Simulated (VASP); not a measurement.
The input files of a VASP run:

INCAR:
```
SYSTEM = CdI2
PREC = Accurate
ENCUT = 400
EDIFF = 1E-6
NELM = 100
ALGO = Normal
LREAL = .FALSE.
LASPH = .TRUE.
ISMEAR = 0
SIGMA = 0.05
GGA = PE
LMAXMIX = 4
LWAVE = .FALSE.
LCHARG = .FALSE.
ISIF = 2
```

File POSCAR:
```
CdI2
1
    2.1624000000    -3.7453870000     0.0000000000
    2.1624000000     3.7453870000     0.0000000000
    0.0000000000     0.0000000000     6.9972000000
Cd I
1 2
Direct
  0.0000000000   0.0000000000   0.0000000000
  0.3333330000   0.6666670000   0.2490000000
  0.6666670000   0.3333330000   0.7510000000
```

**KPOINTS**
```
Automatic mesh
0
Monkhorst-Pack
5 4 1
0 0 0
```

POTCAR, in this order: Cd I (PBE.64 set). Program: vasp_std.

The resulting files:

**standard output**
```
 POSCAR found type information on POSCAR CdI
 POSCAR found :  2 types and       3 ions
 Reading from existing POTCAR
 Reading from existing POTCAR
 LDA part: xc-table for (Slater+PW92), standard interpolation

 -----------------------------------------------------------------------------
|                                                                             |
|           W    W    AA    RRRRR   N    N  II  N    N   GGGG   !!!           |
|           W    W   A  A   R    R  NN   N  II  NN   N  G    G  !!!           |
|           W    W  A    A  R    R  N N  N  II  N N  N  G       !!!           |
|           W WW W  AAAAAA  RRRRR   N  N N  II  N  N N  G  GGG   !            |
|           WW  WW  A    A  R   R   N   NN  II  N   NN  G    G                |
|           W    W  A    A  R    R  N    N  II  N    N   GGGG   !!!           |
|                                                                             |
|     Your reciprocal lattice and k-lattice belong to different lattice       |
|     classes:                                                                |
|                                                                             |
|        The reciprocal lattice is hexagonal,                                 |
|        whereas your k-lattice is simple monoclinic.                         |
|                                                                             |
|     Results are often still useful ...                                      |
|                                                                             |
 -----------------------------------------------------------------------------

 POSCAR, INCAR and KPOINTS ok, starting setup
 WAVECAR not read
 entering main loop
       N       E                     dE             d eps       ncg     rms          rms(c)
DAV:   1     0.140472966725E+03    0.14047E+03   -0.99426E+03   340   0.104E+03
DAV:   2     0.194049870941E+01   -0.13853E+03   -0.13620E+03   422   0.254E+02
DAV:   3    -0.582651501020E+01   -0.77670E+01   -0.77547E+01   393   0.617E+01
DAV:   4    -0.594451600406E+01   -0.11800E+00   -0.11799E+00   534   0.701E+00
DAV:   5    -0.594488614065E+01   -0.37014E-03   -0.37013E-03   430   0.404E-01    0.585E+00
DAV:   6    -0.561428545768E+01    0.33060E+00   -0.69285E-01   358   0.862E+00    0.500E+00
DAV:   7    -0.558665086180E+01    0.27635E-01   -0.21114E-01   408   0.300E+00    0.217E+00
DAV:   8    -0.558638564762E+01    0.26521E-03   -0.25032E-02   387   0.189E+00    0.375E-01
DAV:   9    -0.558631707889E+01    0.68569E-04   -0.29089E-03   428   0.604E-01    0.103E-01
DAV:  10    -0.558633166926E+01   -0.14590E-04   -0.34802E-04   394   0.202E-01    0.369E-02
DAV:  11    -0.558634765203E+01   -0.15983E-04   -0.37326E-05   388   0.536E-02    0.164E-02
DAV:  12    -0.558634762564E+01    0.26392E-07   -0.22341E-06   404   0.135E-02
   1 F= -.55863476E+01 E0= -.55863476E+01  d E =-.923435E-16
```

### OUTCAR
```
------------------------ aborting loop because EDIFF is reached ----------------------------------------
  FORCE on cell =-STRESS in cart. coord.  units (eV):
  Direction    XX          YY          ZZ          XY          YZ          ZX
  --------------------------------------------------------------------------------------
  Total       -0.1866304     -0.1866304     -0.6923631      0.0000000      0.0000000      0.0000000
  in kB       -2.6381894     -2.6381899     -9.7871773      0.0000000      0.0000000      0.0000000
  external PRESSURE =      -5.0211855 kB  Pullay stress =       0.0000000 kB
  volume of cell :      113.34
      direct lattice vectors                 reciprocal lattice vectors
     2.162400000 -3.745387000  0.000000000     0.231224565 -0.133497553  0.000000000
     2.162400000  3.745387000  0.000000000     0.231224565  0.133497553  0.000000000
     0.000000000  0.000000000  6.997200000     0.000000000  0.000000000  0.142914309
  FREE ENERGIE OF THE ION-ELECTRON SYSTEM (eV)
  ---------------------------------------------------
  free  energy   TOTEN  =        -5.5863476256 eV

  energy  without entropy=       -5.5863476256  energy(sigma->0) =       -5.58634763
```
(Selected blocks of OUTCAR.)

From input and log, find the fault in this run and mend it.

The cause: the mesh has unequal divisions along equivalent axes and breaks the lattice's symmetry. The run ends without an error. Against the sound run, the energy per atom (σ→0) drops by 0.023 eV/atom; the pressure falls by 0.39 GPa. To mend it, correct KPOINTS.
### KPOINTS
```
Automatic mesh
0
Gamma
5 5 3
0 0 0
```
The mended run (PBE GGA, plane waves, VASP's PBE PAW potentials (set 64)) converges, and its OSZICAR ends with
```
   1 F= -.55170062E+01 E0= -.55170062E+01  d E =-.302269E-11
```

The compound is CdI2 in the 1T layered structure. The cell was not relaxed at this level.
